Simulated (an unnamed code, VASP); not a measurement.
## Cu2Os (Cu-Os-Cu stack, (100) layers) in two plane-wave programs

Aim: how closely do two programs agree when they are given the same cell, functional and k mesh? The cell is taken from a series of runs on this material, whose earlier steps may have relaxed, scaled, displaced or heated it; both programs get it as it stands.

Main program and level: unnamed code; plane waves, with VASP 6.6.1 beside it; PBE.

## (1) The starting structure

The cell holds 3 atoms: 2 Cu and 1 Os. Its edges and angles: a = 2.564 Å, b = 2.564 Å, c = 31.464 Å, α = 90.0°, β = 90.0°, γ = 90.0°. It derives from Cu2Os. Vacuum lies along c.

Coordinates:

```xyz
3
Lattice="2.5644 0.0000 0.0000 0.0000 2.5644 0.0000 0.0000 0.0000 31.4635" Properties=species:S:1:pos:R:3
Cu    0.0000    0.0000    5.4802
Cu    0.0000    0.0000    9.3516
Os    1.2822    1.2822    7.4159
```

## (2) VASP: zone-centre phonons, PBE

Second derivatives magnify differences that forces hide, and they need a tight electronic threshold.

Lines of VASP's logs that name or quote its potential files are left out.

Input file INCAR:

```
SYSTEM = Cu2Os
PREC = Accurate
ENCUT = 600
EDIFF = 1E-08
NELM = 120
ISMEAR = 1
SIGMA = 0.2
LREAL = .FALSE.
ALGO = Normal
GGA = PE
NBANDS = 21
LASPH = .TRUE.
LORBIT = 11
LWAVE = .FALSE.
LCHARG = .FALSE.
ISIF = 2
IBRION = 8
GGA_COMPAT = .FALSE.
NELMDL = -8
KPAR = 2
```

Input file POSCAR:

```
Cu2Os
1.0
    2.5644139365      0.0000000000      0.0000000000
    0.0000000000      2.5644139365      0.0000000000
    0.0000000000      0.0000000000     31.4635181842
Cu Os
2 1
Direct
    0.0000000000      0.0000000000      0.1741756883
    0.0000000000      0.0000000000      0.2972197835
    0.5000000000      0.5000000000      0.2356977359
```

Input file KPOINTS:

```
Automatic mesh
0
Gamma
6 6 1
0 0 0
```

The projector-augmented-wave data sets are Cu and Os (PBE family, release 64).

Started as:

```sh
$ mpirun -np 2 vasp_std
```

Numbers of over 12 decimals in the logs are rounded to 6 here.

The program printed:

```text
[banner, memory and clock lines left out]
running    2 mpi-ranks, on    1 nodes
 distrk:  each k-point on    1 cores,    2 groups
 distr:  one band on    1 cores,    1 groups

 POSCAR found type information on POSCAR CuOs
 POSCAR found :  2 types and       3 ions
 LDA part: xc-table for (Slater+PW92), standard interpolation
 POSCAR, INCAR and KPOINTS ok, starting setup
 FFT: planning ... GRIDC
 FFT: planning ... GRID_SOFT
 FFT: planning ... GRID
 WAVECAR not read
 entering main loop
       N       E                     dE             d eps       ncg     rms          rms(c)
DAV:   1     0.239739020645E+03    0.23974E+03   -0.12542E+04   420   0.141E+03
DAV:   2     0.819352712725E+01   -0.23155E+03   -0.21278E+03   468   0.313E+02
DAV:   3    -0.169524934142E+02   -0.25146E+02   -0.23654E+02   683   0.122E+02
DAV:   4    -0.186393864250E+02   -0.16869E+01   -0.15846E+01   571   0.300E+01
DAV:   5    -0.186871152065E+02   -0.47729E-01   -0.47480E-01   535   0.557E+00
DAV:   6    -0.186889122133E+02   -0.17970E-02   -0.17901E-02   558   0.981E-01
DAV:   7    -0.186889950342E+02   -0.82821E-04   -0.82757E-04   554   0.174E-01
DAV:   8    -0.186889968901E+02   -0.18559E-05   -0.18559E-05   569   0.247E-02    0.208E+01
DAV:   9    -0.219414904454E+02   -0.32525E+01   -0.54658E+01   524   0.198E+02    0.171E+01
DAV:  10    -0.164075817740E+02    0.55339E+01   -0.20405E+01   567   0.123E+02    0.373E+00
DAV:  11    -0.165086807582E+02   -0.10110E+00   -0.31791E+00   600   0.245E+01    0.406E+00
DAV:  12    -0.161747990777E+02    0.33388E+00   -0.10247E+00   703   0.205E+01    0.147E+00
DAV:  13    -0.161583105866E+02    0.16488E-01   -0.13113E-01   642   0.658E+00    0.507E-01
DAV:  14    -0.161572292284E+02    0.10814E-02   -0.55278E-03   496   0.611E-01    0.320E-01
[...]
DAV:  26    -0.161550166907E+02   -0.35905E-05   -0.26781E-07   507   0.114E-02    0.137E-03
DAV:  27    -0.161550172073E+02   -0.51657E-06   -0.45403E-08   382   0.480E-03    0.425E-04
DAV:  28    -0.161550176834E+02   -0.47617E-06   -0.18477E-08   377   0.233E-03    0.212E-04
DAV:  29    -0.161550181404E+02   -0.45694E-06   -0.91066E-09   342   0.867E-04    0.142E-04
DAV:  30    -0.161550182821E+02   -0.14168E-06   -0.27347E-09   351   0.489E-04    0.976E-05
DAV:  31    -0.161550183806E+02   -0.98499E-07   -0.18921E-09   321   0.956E-04    0.801E-05
DAV:  32    -0.161550184070E+02   -0.26392E-07   -0.59741E-10   310   0.611E-04    0.756E-05
DAV:  33    -0.161550184152E+02   -0.82709E-08   -0.16094E-10   305   0.328E-04
   1 F= -.16155018E+02 E0= -.16143774E+02  d E =-.337335E-01
 Linear response reoptimize wavefunctions to high precision
DAV:   1    -0.161550184218E+02   -0.66129E-08   -0.42098E-11   298   0.884E-05
DAV:   2    -0.161550184218E+02    0.00000E+00    0.69575E-11   320   0.496E-05
 Linear response DOF=           4
 Linear response progress:
  Degree of freedom:   1/  4
       N       E                     dE             d eps       ncg     rms          rms(c)
RMM:   1    -0.232166383890E+00   -0.23217E+00   -0.99899E-02   996   0.414E+00
RMM:   2    -0.234239049094E+00   -0.20727E-02   -0.13280E-02   897   0.131E+00    0.983E-02
RMM:   3    -0.234162894177E+00    0.76155E-04   -0.10070E-03   991   0.266E-01    0.631E-02
RMM:   4    -0.233968207378E+00    0.19469E-03   -0.32350E-04   989   0.139E-01    0.142E-02
RMM:   5    -0.233975336324E+00   -0.71289E-05   -0.18219E-05   870   0.424E-02    0.118E-02
RMM:   6    -0.233971829009E+00    0.35073E-05   -0.55838E-06   833   0.289E-02    0.573E-03
RMM:   7    -0.233959266113E+00    0.12563E-04   -0.38686E-06   983   0.152E-02    0.102E-03
RMM:   8    -0.233956625457E+00    0.26407E-05   -0.21737E-07   882   0.463E-03    0.805E-04
RMM:   9    -0.233955028785E+00    0.15967E-05   -0.80284E-08   861   0.283E-03    0.453E-04
RMM:  10    -0.233952205289E+00    0.28235E-05   -0.68443E-08   981   0.141E-03    0.301E-04
RMM:  11    -0.233950556044E+00    0.16492E-05    0.16706E-08   889   0.645E-04    0.125E-04
RMM:  12    -0.233950649161E+00   -0.93118E-07    0.86068E-09  1049   0.414E-04    0.319E-05
RMM:  13    -0.233950816904E+00   -0.16774E-06    0.87709E-12  1101   0.112E-04    0.407E-05
RMM:  14    -0.233950760102E+00    0.56802E-07   -0.11499E-09   996   0.502E-05    0.158E-05
RMM:  15    -0.233950721736E+00    0.38367E-07   -0.42703E-10  1086   0.408E-05    0.282E-06
RMM:  16    -0.233950735295E+00   -0.13559E-07   -0.74129E-11  1096   0.101E-05    0.138E-06
RMM:  17    -0.233950731376E+00    0.39188E-08   -0.24119E-11   938   0.322E-06    0.122E-06
 first order change of Fermi-energy  -0.19486E-02
 force on displaced ion       1 direction 1 :  -2.036   0.000  -0.001
 Linear response progress:
  Degree of freedom:   2/  4
       N       E                     dE             d eps       ncg     rms          rms(c)
RMM:   1    -0.262123659260E+00   -0.26212E+00   -0.10781E-01   640   0.409E+00
RMM:   2    -0.263321395354E+00   -0.11977E-02   -0.12723E-02   543   0.131E+00    0.201E-01
RMM:   3    -0.264506425453E+00   -0.11850E-02   -0.42875E-03   500   0.920E-01    0.300E-01
RMM:   4    -0.263421148612E+00    0.10853E-02   -0.14794E-03   485   0.707E-01    0.116E-01
RMM:   5    -0.263679930757E+00   -0.25878E-03   -0.26714E-04   607   0.188E-01    0.399E-02
RMM:   6    -0.263795563553E+00   -0.11563E-03   -0.14450E-04   504   0.140E-01    0.378E-02
RMM:   7    -0.263731982584E+00    0.63581E-04   -0.20753E-05   520   0.961E-02    0.120E-02
RMM:   8    -0.263694327846E+00    0.37655E-04   -0.12319E-05   551   0.298E-02    0.294E-03
RMM:   9    -0.263691978968E+00    0.23489E-05   -0.11422E-06   628   0.110E-02    0.168E-03
RMM:  10    -0.263690877702E+00    0.11013E-05    0.38044E-09   620   0.371E-03    0.127E-03
RMM:  11    -0.263688774341E+00    0.21034E-05   -0.10633E-06   541   0.444E-03    0.339E-04
RMM:  12    -0.263686614621E+00    0.21597E-05    0.77547E-08   580   0.163E-03    0.245E-04
RMM:  13    -0.263686731713E+00   -0.11709E-06   -0.94354E-09   652   0.716E-04    0.784E-05
RMM:  14    -0.263686730440E+00    0.12729E-08    0.43544E-08   587   0.335E-04    0.825E-05
 first order change of Fermi-energy  -0.29097E+00
 force on displaced ion       1 direction 3 :   0.000   0.000  -5.671
 Linear response progress:
  Degree of freedom:   3/  4
       N       E                     dE             d eps       ncg     rms          rms(c)
RMM:   1    -0.194653361163E+00   -0.19465E+00   -0.10645E-01  1234   0.240E+00
RMM:   2    -0.193373869464E+00    0.12795E-02   -0.48156E-03   788   0.104E+00    0.111E-01
RMM:   3    -0.192871726241E+00    0.50214E-03   -0.20292E-03   980   0.333E-01    0.720E-02
RMM:   4    -0.192285552274E+00    0.58617E-03   -0.76463E-04   975   0.163E-01    0.201E-02
RMM:   5    -0.192328949549E+00   -0.43397E-04   -0.27764E-05   847   0.588E-02    0.138E-02
RMM:   6    -0.192350493342E+00   -0.21544E-04   -0.12390E-05   881   0.333E-02    0.593E-03
RMM:   7    -0.192366097513E+00   -0.15604E-04   -0.59925E-06   983   0.172E-02    0.124E-03
RMM:   8    -0.192365095929E+00    0.10016E-05   -0.36012E-07   954   0.604E-03    0.685E-04
RMM:   9    -0.192364447813E+00    0.64812E-06   -0.12691E-07   971   0.253E-03    0.286E-04
RMM:  10    -0.192362756103E+00    0.16917E-05   -0.43977E-08  1090   0.885E-04    0.619E-05
RMM:  11    -0.192362853092E+00   -0.96989E-07    0.72486E-09  1080   0.211E-04    0.317E-05
RMM:  12    -0.192363038267E+00   -0.18518E-06    0.20481E-10  1071   0.549E-05    0.128E-05
RMM:  13    -0.192363050108E+00   -0.11840E-07    0.20401E-10  1025   0.266E-05    0.169E-06
RMM:  14    -0.192363035469E+00    0.14638E-07   -0.18310E-10  1082   0.925E-06    0.121E-06
RMM:  15    -0.192363034619E+00    0.85001E-09    0.32390E-11   857   0.340E-06    0.557E-07
 first order change of Fermi-energy   0.12647E-02
 force on displaced ion       3 direction 1 :  -4.079   0.000   0.000
 Linear response progress:
  Degree of freedom:   4/  4
       N       E                     dE             d eps       ncg     rms          rms(c)
RMM:   1    -0.294759549301E+00   -0.29476E+00   -0.10173E-01   745   0.341E+00
RMM:   2    -0.288605506476E+00    0.61540E-02   -0.15337E-02   497   0.191E+00    0.139E-01
RMM:   3    -0.288972796327E+00   -0.36729E-03   -0.56494E-03   627   0.593E-01    0.160E-01
RMM:   4    -0.288654952982E+00    0.31784E-03   -0.43401E-03   526   0.518E-01    0.978E-02
RMM:   5    -0.288257160658E+00    0.39779E-03   -0.25964E-04   559   0.203E-01    0.144E-02
RMM:   6    -0.288309403826E+00   -0.52243E-04   -0.10531E-04   588   0.822E-02    0.692E-03
RMM:   7    -0.288306415578E+00    0.29882E-05   -0.23309E-05   618   0.223E-02    0.321E-03
RMM:   8    -0.288303728077E+00    0.26875E-05   -0.67024E-06   656   0.793E-03    0.109E-03
RMM:   9    -0.288304842059E+00   -0.11140E-05   -0.13063E-06   635   0.319E-03    0.417E-04
RMM:  10    -0.288304038590E+00    0.80347E-06   -0.51988E-07   582   0.140E-03    0.265E-04
RMM:  11    -0.288303801764E+00    0.23683E-06   -0.54033E-07   597   0.919E-04    0.180E-04
RMM:  12    -0.288303223282E+00    0.57848E-06   -0.38366E-07   597   0.680E-04    0.870E-05
RMM:  13    -0.288303108227E+00    0.11505E-06   -0.11632E-07   634   0.350E-04    0.522E-05
RMM:  14    -0.288303117960E+00   -0.97326E-08   -0.84022E-08   634   0.169E-04    0.363E-05
 first order change of Fermi-energy  -0.23438E-03
 force on displaced ion       3 direction 3 :   0.000   0.000 -10.539
 Linear response finished
```

Hardware: 2 MPI ranks of Intel Xeon Platinum 8488C (Sapphire Rapids), shared host.

OUTCAR, selected parts (step 2):

```text
ion  position               nearest neighbor table
   1  0.000  0.000  0.174-   3 2.65   3 2.65   3 2.65   3 2.65
   2  0.000  0.000  0.297-   3 2.65   3 2.65   3 2.65   3 2.65
   3  0.500  0.500  0.236-   1 2.65   2 2.65   1 2.65   2 2.65   1 2.65   2 2.65   1 2.65   2 2.65

  LATTYP: Found a simple tetragonal cell.
 ALAT       =     2.5644139365
 C/A-ratio  =    12.2692821687

 Subroutine GETGRP returns: Found 16 space group operations
 (whereof  8 operations were pure point group operations)

The static configuration has the point symmetry C_4v.
 The point group associated with its full space group is D_4h.

 Found     10 irreducible k-points:

   k-points           NKPTS =     10   k-points in BZ     NKDIM =     10   number of bands    NBANDS=     21

   dimension x,y,z NGX =    20 NGY =   20 NGZ =  252
   dimension x,y,z NGXF=    40 NGYF=   40 NGZF=  504

   ENCUT  =  600.0 eV  44.10 Ry    6.64 a.u.   5.12  5.12 62.84*2*pi/ulx,y,z

   NELECT =      30.0000    total number of electrons

 k-points in reciprocal lattice and weights: Automatic mesh
   0.00000000  0.00000000  0.00000000       0.028
   0.16666667  0.00000000  0.00000000       0.111
   0.33333333  0.00000000  0.00000000       0.111
   0.50000000  0.00000000  0.00000000       0.056
   0.16666667  0.16666667  0.00000000       0.111
   0.33333333  0.16666667  0.00000000       0.222
   0.50000000  0.16666667  0.00000000       0.111
   0.33333333  0.33333333  0.00000000       0.111
   0.50000000  0.33333333  0.00000000       0.111
   0.50000000  0.50000000  0.00000000       0.028

 average (electrostatic) potential at core
       1 -73.3584       2 -73.3584       3 -54.7470

  Total        0.8373418      0.8373418      0.1180275      0.0000000      0.0000000      0.0000000
  in kB        6.4838032      6.4838032      0.9139247      0.0000000      0.0000000      0.0000000
  external PRESSURE =       4.6271771 kB  Pullay stress =       0.0000000 kB

  energy-cutoff  :      600.00
  volume of cell :      206.91
      direct lattice vectors                 reciprocal lattice vectors
     2.564413936  0.000000000  0.000000000     0.389952646  0.000000000  0.000000000
     0.000000000  2.564413936  0.000000000     0.000000000  0.389952646  0.000000000
     0.000000000  0.000000000 31.463518184     0.000000000  0.000000000  0.031782841

 POSITION                                       TOTAL-FORCE (eV/Angst)
 -----------------------------------------------------------------------------------
      0.00000      0.00000      5.48018        -0.000000      0.000000     -0.033310
      0.00000      0.00000      9.35158        -0.000000     -0.000000      0.033310
      1.28221      1.28221      7.41588         0.000000     -0.000000      0.000000
 -----------------------------------------------------------------------------------
    total drift:                                0.000000      0.000000     -0.000621

 Eigenvectors and eigenvalues of the dynamical matrix
 ----------------------------------------------------

   1 f  =    5.823604 THz    36.590780 2PiTHz  194.254505 cm-1    24.084478 meV
             X         Y         Z           dx          dy          dz
      0.000000  0.000000  5.480180     0.000000    0.000000    0.548046
      0.000000  0.000000  9.351580     0.000000    0.000000    0.548046
      1.282207  1.282207  7.415880     0.000000    0.000000   -0.631896

   2 f  =    4.821470 THz    30.294188 2PiTHz  160.826918 cm-1    19.939987 meV
             X         Y         Z           dx          dy          dz
      0.000000  0.000000  5.480180    -0.000000    0.000000   -0.707107
      0.000000  0.000000  9.351580    -0.000000    0.000000    0.707107
      1.282207  1.282207  7.415880     0.000000   -0.000000    0.000000

   3 f  =    3.586639 THz    22.535515 2PiTHz  119.637385 cm-1    14.833139 meV
             X         Y         Z           dx          dy          dz
      0.000000  0.000000  5.480180     0.427734    0.336575    0.000000
      0.000000  0.000000  9.351580     0.427734    0.336575   -0.000000
      1.282207  1.282207  7.415880    -0.501681   -0.394762    0.000000

   4 f  =    3.586639 THz    22.535515 2PiTHz  119.637385 cm-1    14.833139 meV
             X         Y         Z           dx          dy          dz
      0.000000  0.000000  5.480180    -0.336575    0.427734    0.000000
      0.000000  0.000000  9.351580    -0.336575    0.427734   -0.000000
      1.282207  1.282207  7.415880     0.394762   -0.501681    0.000000

   5 f  =    2.835925 THz    17.818644 2PiTHz   94.596285 cm-1    11.728439 meV
             X         Y         Z           dx          dy          dz
      0.000000  0.000000  5.480180     0.704128    0.064833   -0.000000
      0.000000  0.000000  9.351580    -0.704128   -0.064833    0.000000
      1.282207  1.282207  7.415880    -0.000000   -0.000000    0.000000

   6 f  =    2.835925 THz    17.818644 2PiTHz   94.596285 cm-1    11.728439 meV
             X         Y         Z           dx          dy          dz
      0.000000  0.000000  5.480180    -0.064833    0.704128    0.000000
      0.000000  0.000000  9.351580     0.064833   -0.704128   -0.000000
      1.282207  1.282207  7.415880    -0.000000    0.000000    0.000000

   7 f/i=    0.007489 THz     0.047056 2PiTHz    0.249815 cm-1     0.030973 meV
             X         Y         Z           dx          dy          dz
      0.000000  0.000000  5.480180     0.000000    0.000000   -0.446818
      0.000000  0.000000  9.351580    -0.000000    0.000000   -0.446818
      1.282207  1.282207  7.415880     0.000000    0.000000   -0.775053

   8 f/i=    0.025470 THz     0.160031 2PiTHz    0.849581 cm-1     0.105335 meV
             X         Y         Z           dx          dy          dz
      0.000000  0.000000  5.480180    -0.411236    0.186133   -0.000000
      0.000000  0.000000  9.351580    -0.411236    0.186133    0.000000
      1.282207  1.282207  7.415880    -0.701241    0.317394    0.000000

   9 f/i=    0.025470 THz     0.160031 2PiTHz    0.849581 cm-1     0.105335 meV
             X         Y         Z           dx          dy          dz
      0.000000  0.000000  5.480180     0.186133    0.411236    0.000000
      0.000000  0.000000  9.351580     0.186133    0.411236   -0.000000
      1.282207  1.282207  7.415880     0.317394    0.701241    0.000000

 ELASTIC MODULI CONTR FROM IONIC RELAXATION (kBar)
 Direction    XX          YY          ZZ          XY          YZ          ZX
 --------------------------------------------------------------------------------
 XX        -187.7855   -187.7855   -244.6876      0.0000      0.0000     -0.0000
 YY        -187.7855   -187.7855   -244.6876      0.0000      0.0000     -0.0000
 ZZ        -244.6876   -244.6876   -318.8321      0.0000      0.0000     -0.0000
 XY           0.0000      0.0000      0.0000      0.0000      0.0000      0.0000
 YZ           0.0000      0.0000      0.0000      0.0000   -106.7149     -0.0000
 ZX          -0.0000     -0.0000     -0.0000      0.0000     -0.0000   -122.6595
 --------------------------------------------------------------------------------
```

(Continued in part 2 of 2.)

[Lines on the potential files, build, host, timing and source positions are cut from VASP's logs without a mark.]

[Logs are printed without paths, hosts, clocks, repeated set-up lines and the standing remarks that a program may print on its own settings, such as how far it seeks lower states.]

[Hosts, paths, dates, database ids (printed as entryN), source tags and the programs' standing remarks are cut or masked in the printed files.]

[VASP runs that did not converge can be left out without a line of their own.]
